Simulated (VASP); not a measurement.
These are revPBE GGA, VASP's PBE PAW potentials (set 64) (plane waves; VASP 6.6.1) values and carry that method's errors.

VASP ran on this input.

**INCAR**
```
PREC = Accurate
EDIFF = 1E-6
NSW = 50   ! most ionic steps
LASPH = .TRUE.   ! aspherical one-centre terms
IBRION = 2   ! conjugate gradients
GGA = RE   ! revPBE
ISMEAR = 0   ! Gaussian
LWAVE = .FALSE.
EDIFFG = -0.01   ! ionic stop
ISIF = 3   ! ions, shape and volume
LCHARG = .FALSE.
LMAXMIX = 4   ! l cut-off of mixed one-centre charges
ENCUT = 180
NELM = 100   ! most electronic steps
SYSTEM = GaSe
LREAL = .FALSE.   ! projection in real space or not
ALGO = Normal   ! blocked Davidson
SIGMA = 0.01
```

File KPOINTS:
```
Automatic mesh
0
Gamma
1 1 1
0 0 0
```

File POSCAR:
```
GaSe
1
    3.7725700000     0.0000000000     0.0000000000
   -1.8862850000     3.2671410000     0.0000000000
    0.0000000000     0.0000000000    16.5256100000
Ga Se
4 4
Direct
  0.3363240000   0.6698070000   0.1766870000
  0.6636360000   0.3391090000   0.8223570000
  0.6712070000   0.3390690000   0.6759550000
  0.3289790000   0.6697990000   0.3235520000
  0.3371000000   0.6611700000   0.6074410000
  0.6694690000   0.3319950000   0.3942930000
  0.6621070000   0.3294260000   0.1060780000
  0.3311790000   0.6596240000   0.8936370000
```

POTCAR, in this order: Ga_d Se (PBE.64 set). Program: vasp_std.

Output

OSZICAR:
```
...
DAV:   6     0.219239598220E+01   -0.46081E-04   -0.64329E-04   116   0.353E-01    0.323E-02
DAV:   7     0.219237667715E+01   -0.19305E-04   -0.18697E-04   100   0.238E-01    0.105E-02
DAV:   8     0.219237298659E+01   -0.36906E-05   -0.44261E-05   108   0.117E-01    0.603E-03
DAV:   9     0.219237115454E+01   -0.18321E-05   -0.17676E-05   108   0.312E-02    0.377E-03
DAV:  10     0.219237107051E+01   -0.84030E-07   -0.10602E-06    60   0.207E-02
  42 F= 0.21923711E+01 E0= 0.21923711E+01  d E =-.512911E-01
       N       E                     dE             d eps       ncg     rms          rms(c)
DAV:   1     0.206673935250E+01   -0.12563E+00   -0.36715E+01   108   0.311E+01    0.445E+00
DAV:   2     0.216526814245E+01    0.98529E-01   -0.18665E+00    90   0.864E+00    0.213E+00
DAV:   3     0.223851619972E+01    0.73248E-01   -0.22959E-01   124   0.359E+00    0.106E+00
DAV:   4     0.225469660151E+01    0.16180E-01   -0.50649E-02   111   0.273E+00    0.309E-01
DAV:   5     0.225485411105E+01    0.15751E-03   -0.11328E-02   108   0.199E+00    0.112E-01
DAV:   6     0.225459601173E+01   -0.25810E-03   -0.36857E-03   100   0.883E-01    0.545E-02
DAV:   7     0.225448087771E+01   -0.11513E-03   -0.12317E-03   116   0.454E-01    0.211E-02
DAV:   8     0.225445885541E+01   -0.22022E-04   -0.27509E-04   116   0.243E-01    0.110E-02
DAV:   9     0.225444982015E+01   -0.90353E-05   -0.89836E-05   100   0.101E-01    0.555E-03
DAV:  10     0.225444715869E+01   -0.26615E-05   -0.25740E-05    84   0.527E-02    0.367E-03
DAV:  11     0.225444662543E+01   -0.53326E-06   -0.56739E-06    84   0.274E-02
  43 F= 0.22544466E+01 E0= 0.22544466E+01  d E =0.107845E-01
       N       E                     dE             d eps       ncg     rms          rms(c)
DAV:   1     0.209680989862E+01   -0.15764E+00   -0.26360E+01   100   0.289E+01    0.374E+00
DAV:   2     0.212189709126E+01    0.25087E-01   -0.20238E+00   116   0.949E+00    0.180E+00
DAV:   3     0.217890431678E+01    0.57007E-01   -0.17660E-01   103   0.361E+00    0.947E-01
DAV:   4     0.218969875004E+01    0.10794E-01   -0.60071E-02   124   0.336E+00    0.272E-01
DAV:   5     0.218980807423E+01    0.10932E-03   -0.11887E-02    98   0.195E+00    0.990E-02
DAV:   6     0.218952380133E+01   -0.28427E-03   -0.39498E-03   100   0.751E-01    0.563E-02
DAV:   7     0.218942146576E+01   -0.10234E-03   -0.11584E-03   116   0.473E-01    0.257E-02
DAV:   8     0.218940391502E+01   -0.17551E-04   -0.25205E-04   124   0.343E-01    0.120E-02
DAV:   9     0.218939004044E+01   -0.13875E-04   -0.13214E-04   116   0.741E-02    0.712E-03
DAV:  10     0.218938910264E+01   -0.93779E-06   -0.51539E-06    84   0.227E-02
  44 F= 0.21893891E+01 E0= 0.21893891E+01  d E =-.542730E-01
       N       E                     dE             d eps       ncg     rms          rms(c)
DAV:   1     0.218401332500E+01   -0.53767E-02   -0.12172E-01   108   0.171E+00    0.209E-01
DAV:   2     0.218409142086E+01    0.78096E-04   -0.49565E-03   116   0.383E-01    0.106E-01
DAV:   3     0.218425848780E+01    0.16707E-03   -0.36834E-04   114   0.124E-01    0.524E-02
DAV:   4     0.218429188963E+01    0.33402E-04   -0.10496E-04   100   0.113E-01    0.113E-02
DAV:   5     0.218429079881E+01   -0.10908E-05   -0.22862E-05   103   0.929E-02    0.522E-03
DAV:   6     0.218429040962E+01   -0.38919E-06   -0.60582E-06    92   0.294E-02
  45 F= 0.21842904E+01 E0= 0.21842904E+01  d E =-.509869E-02
       N       E                     dE             d eps       ncg     rms          rms(c)
DAV:   1     0.216967800655E+01   -0.14613E-01   -0.10889E+00    95   0.514E+00    0.631E-01
DAV:   2     0.216972261984E+01    0.44613E-04   -0.52436E-02   108   0.122E+00    0.317E-01
DAV:   3     0.217107685145E+01    0.13542E-02   -0.45142E-03   124   0.497E-01    0.162E-01
DAV:   4     0.217140133960E+01    0.32449E-03   -0.12604E-03   108   0.508E-01    0.376E-02
DAV:   5     0.217139182068E+01   -0.95189E-05   -0.28224E-04   103   0.365E-01    0.164E-02
DAV:   6     0.217138194122E+01   -0.98795E-05   -0.10294E-04   100   0.811E-02    0.986E-03
DAV:   7     0.217138088902E+01   -0.10522E-05   -0.16278E-05   106   0.709E-02    0.456E-03
DAV:   8     0.217138069118E+01   -0.19784E-06   -0.31983E-06    84   0.430E-02
  46 F= 0.21713807E+01 E0= 0.21713807E+01  d E =-.180084E-01
       N       E                     dE             d eps       ncg     rms          rms(c)
DAV:   1     0.215356492394E+01   -0.17816E-01   -0.43575E+00   100   0.103E+01    0.128E+00
DAV:   2     0.215354511573E+01   -0.19808E-04   -0.21751E-01   116   0.246E+00    0.634E-01
DAV:   3     0.215900670042E+01    0.54616E-02   -0.18545E-02   124   0.857E-01    0.324E-01
DAV:   4     0.216035975892E+01    0.13531E-02   -0.43286E-03   100   0.771E-01    0.803E-02
DAV:   5     0.216032459155E+01   -0.35167E-04   -0.10024E-03   108   0.663E-01    0.307E-02
DAV:   6     0.216029812738E+01   -0.26464E-04   -0.29784E-04   100   0.182E-01    0.187E-02
DAV:   7     0.216029301692E+01   -0.51105E-05   -0.65002E-05   116   0.125E-01    0.854E-03
DAV:   8     0.216029214167E+01   -0.87525E-06   -0.12592E-05   100   0.793E-02    0.388E-03
DAV:   9     0.216029147988E+01   -0.66178E-06   -0.58619E-06    92   0.155E-02
  47 F= 0.21602915E+01 E0= 0.21602915E+01  d E =-.290976E-01
       N       E                     dE             d eps       ncg     rms          rms(c)
DAV:   1     0.214464829623E+01   -0.15644E-01   -0.15909E-01   116   0.197E+00    0.236E-01
DAV:   2     0.214482130634E+01    0.17301E-03   -0.57269E-03   108   0.495E-01    0.120E-01
DAV:   3     0.214501536312E+01    0.19406E-03   -0.62403E-04   132   0.161E-01    0.576E-02
DAV:   4     0.214504640901E+01    0.31046E-04   -0.11298E-04   116   0.146E-01    0.142E-02
DAV:   5     0.214504430928E+01   -0.20997E-05   -0.33321E-05   100   0.114E-01    0.574E-03
DAV:   6     0.214504316573E+01   -0.11435E-05   -0.11374E-05   100   0.444E-02    0.330E-03
DAV:   7     0.214504289512E+01   -0.27061E-06   -0.26573E-06    84   0.241E-02
  48 F= 0.21450429E+01 E0= 0.21450429E+01  d E =-.152486E-01
       N       E                     dE             d eps       ncg     rms          rms(c)
DAV:   1     0.209919847749E+01   -0.45845E-01   -0.14204E+00   108   0.591E+00    0.708E-01
DAV:   2     0.209972366358E+01    0.52519E-03   -0.64495E-02   108   0.158E+00    0.359E-01
DAV:   3     0.210140836619E+01    0.16847E-02   -0.62054E-03   108   0.477E-01    0.181E-01
DAV:   4     0.210170594775E+01    0.29758E-03   -0.10934E-03   116   0.335E-01    0.476E-02
DAV:   5     0.210168678293E+01   -0.19165E-04   -0.30282E-04   100   0.225E-01    0.192E-02
DAV:   6     0.210168036422E+01   -0.64187E-05   -0.68191E-05   108   0.140E-01    0.100E-02
DAV:   7     0.210167839693E+01   -0.19673E-05   -0.16588E-05   116   0.709E-02    0.456E-03
DAV:   8     0.210167786450E+01   -0.53243E-06   -0.50133E-06    84   0.265E-02
  49 F= 0.21016779E+01 E0= 0.21016779E+01  d E =-.586136E-01
       N       E                     dE             d eps       ncg     rms          rms(c)
DAV:   1     0.201965653979E+01   -0.82022E-01   -0.56696E+00   103   0.119E+01    0.141E+00
DAV:   2     0.202118067333E+01    0.15241E-02   -0.27160E-01   108   0.322E+00    0.713E-01
DAV:   3     0.202783493921E+01    0.66543E-02   -0.26224E-02    98   0.103E+00    0.369E-01
DAV:   4     0.202901803735E+01    0.11831E-02   -0.43982E-03   116   0.658E-01    0.110E-01
DAV:   5     0.202896097425E+01   -0.57063E-04   -0.12584E-03   100   0.404E-01    0.420E-02
DAV:   6     0.202893564123E+01   -0.25333E-04   -0.26394E-04   116   0.255E-01    0.219E-02
DAV:   7     0.202892833590E+01   -0.73053E-05   -0.55730E-05   116   0.120E-01    0.958E-03
DAV:   8     0.202892650843E+01   -0.18275E-05   -0.16809E-05   100   0.560E-02    0.478E-03
DAV:   9     0.202892588545E+01   -0.62298E-06   -0.49340E-06    84   0.262E-02
  50 F= 0.20289259E+01 E0= 0.20289259E+01  d E =-.131366E+00
```

**OUTCAR**
```
------------------------ aborting loop because EDIFF is reached ----------------------------------------
  FORCE on cell =-STRESS in cart. coord.  units (eV):
  Direction    XX          YY          ZZ          XY          YZ          ZX
  --------------------------------------------------------------------------------------
  Total       -3.8970479     -3.3230170      1.1661662      0.4857269     -0.6173440     -1.2218243
  in kB      -39.2974501    -33.5089783     11.7595058      4.8980223     -6.2252361    -12.3207563
  external PRESSURE =     -20.3489742 kB  Pullay stress =       0.0000000 kB
  volume of cell :      158.88
      direct lattice vectors                 reciprocal lattice vectors
     3.943942930  0.047783481  0.006440501     0.251723492  0.151165262 -0.000976262
    -1.930622487  3.214840636 -0.011070687    -0.003742556  0.308812179  0.000668787
     0.063963603 -0.026167610 12.440831369    -0.000133645  0.000196545  0.080381581
 POSITION                                       TOTAL-FORCE (eV/Angst)
 -----------------------------------------------------------------------------------
     -0.00960      2.07734      1.77438         0.170876     -0.469343      0.082051
      2.09132      1.16587     10.65670        -0.405731      0.390886     -0.142751
      1.99507      1.15044      8.02387         0.430784      0.514684     -0.113013
      0.06906      2.09394      4.43438        -0.182723     -0.550383      0.007526
      0.10439      2.03518      6.92400        -0.724405     -0.866727     -0.532990
      1.99722      1.19827      5.51486         0.484359      0.901274      0.523091
      2.10157      1.24623      0.67271        -0.898751      0.147281     -0.714219
     -0.03989      1.97855     11.74391         1.125590     -0.067671      0.890306
 -----------------------------------------------------------------------------------
    total drift:                               -0.002021      0.000934     -0.002233
  FREE ENERGIE OF THE ION-ELECTRON SYSTEM (eV)
  ---------------------------------------------------
  free  energy   TOTEN  =         2.0289258855 eV

  energy  without entropy=        2.0289258855  energy(sigma->0) =        2.02892589
```
(Selected blocks of OUTCAR.)

**CONTCAR**
```
GaSe
   1.00000000000000
     3.9439429299215671    0.0477834813494224    0.0064405010851119
    -1.9306224870663031    3.2148406363939723   -0.0110706870820791
     0.0639636032747991   -0.0261676100495761   12.4408313690943420
  Ga              Se
     4     4
Direct
     0.3098734428297870    0.6427313889272032    0.1430371841719588
     0.6922686117093650    0.3593336039186015    0.8565521146962742
     0.6682806530988996    0.3531709782606527    0.6449307073801444
     0.3295850481612199    0.6493420222254661    0.3568444150129313
     0.3271659768489805    0.6327275153413005    0.5569480634839780
     0.6785001004070298    0.3662549634714442    0.4432617151779236
     0.7167458884908161    0.3774360508845837    0.0540372455731368
     0.2775812784538926    0.6190024769707437    0.9443885545036456
```

File stdout:
```
...
DAV:   1     0.214464829623E+01   -0.15644E-01   -0.15909E-01   116   0.197E+00    0.236E-01
DAV:   2     0.214482130634E+01    0.17301E-03   -0.57269E-03   108   0.495E-01    0.120E-01
DAV:   3     0.214501536312E+01    0.19406E-03   -0.62403E-04   132   0.161E-01    0.576E-02
DAV:   4     0.214504640901E+01    0.31046E-04   -0.11298E-04   116   0.146E-01    0.142E-02
DAV:   5     0.214504430928E+01   -0.20997E-05   -0.33321E-05   100   0.114E-01    0.574E-03
DAV:   6     0.214504316573E+01   -0.11435E-05   -0.11374E-05   100   0.444E-02    0.330E-03
DAV:   7     0.214504289512E+01   -0.27061E-06   -0.26573E-06    84   0.241E-02
  48 F= 0.21450429E+01 E0= 0.21450429E+01  d E =-.152486E-01
 ZBRENT: can't locate minimum, use default step
 trial-energy change:   -0.015249  1 .order   -0.015231   -0.015411   -0.015052
 step:   0.1600(harm=  1.7196)  dis= 0.01323  next Energy=     1.828971 (dE=-0.331E+00)
 bond charge predicted
       N       E                     dE             d eps       ncg     rms          rms(c)
DAV:   1     0.209919847749E+01   -0.45845E-01   -0.14204E+00   108   0.591E+00    0.708E-01
DAV:   2     0.209972366358E+01    0.52519E-03   -0.64495E-02   108   0.158E+00    0.359E-01
DAV:   3     0.210140836619E+01    0.16847E-02   -0.62054E-03   108   0.477E-01    0.181E-01
DAV:   4     0.210170594775E+01    0.29758E-03   -0.10934E-03   116   0.335E-01    0.476E-02
DAV:   5     0.210168678293E+01   -0.19165E-04   -0.30282E-04   100   0.225E-01    0.192E-02
DAV:   6     0.210168036422E+01   -0.64187E-05   -0.68191E-05   108   0.140E-01    0.100E-02
DAV:   7     0.210167839693E+01   -0.19673E-05   -0.16588E-05   116   0.709E-02    0.456E-03
DAV:   8     0.210167786450E+01   -0.53243E-06   -0.50133E-06    84   0.265E-02
  49 F= 0.21016779E+01 E0= 0.21016779E+01  d E =-.586136E-01
 curvature:  -0.35 expect dE=-0.144E+00 dE for cont linesearch -0.365E-01
 ZBRENT: increasing intervall
 opt :   0.3999  next Energy=     2.026582 (dE=-0.134E+00)
 bond charge predicted
       N       E                     dE             d eps       ncg     rms          rms(c)
DAV:   1     0.201965653979E+01   -0.82022E-01   -0.56696E+00   103   0.119E+01    0.141E+00
DAV:   2     0.202118067333E+01    0.15241E-02   -0.27160E-01   108   0.322E+00    0.713E-01
DAV:   3     0.202783493921E+01    0.66543E-02   -0.26224E-02    98   0.103E+00    0.369E-01
DAV:   4     0.202901803735E+01    0.11831E-02   -0.43982E-03   116   0.658E-01    0.110E-01
DAV:   5     0.202896097425E+01   -0.57063E-04   -0.12584E-03   100   0.404E-01    0.420E-02
DAV:   6     0.202893564123E+01   -0.25333E-04   -0.26394E-04   116   0.255E-01    0.219E-02
DAV:   7     0.202892833590E+01   -0.73053E-05   -0.55730E-05   116   0.120E-01    0.958E-03
DAV:   8     0.202892650843E+01   -0.18275E-05   -0.16809E-05   100   0.560E-02    0.478E-03
DAV:   9     0.202892588545E+01   -0.62298E-06   -0.49340E-06    84   0.262E-02
  50 F= 0.20289259E+01 E0= 0.20289259E+01  d E =-.131366E+00
 curvature:  -0.73 expect dE=-0.410E+00 dE for cont linesearch -0.411E-01
 ZBRENT: increasing intervall
 opt :   0.8798  next Energy=     1.949667 (dE=-0.211E+00)
```

The run did not converge; its last values are not results.

The run did not end as a converged relaxation. At this cut-off the stress carries a Pulay error, which pulls relaxed volumes low. Energy and stress use the plane-wave basis of the starting cell.

The structure comes from a computed database's GaSe entry, a phase known from measurement. In the starting cell atoms are displaced from their ideal sites. This run relaxes it. The k-mesh is coarse (spacing up to 1.94 per Å, 2π included), so the numbers may not be converged in it. The run is one of a series of settings (EDIFFG = -0.01, ENCUT = 180, IBRION = 2, ISIF = 3, NSW = 50, KPOINTS 1×1×1 Γ-centred mesh against the base run), some of them coarse on purpose.
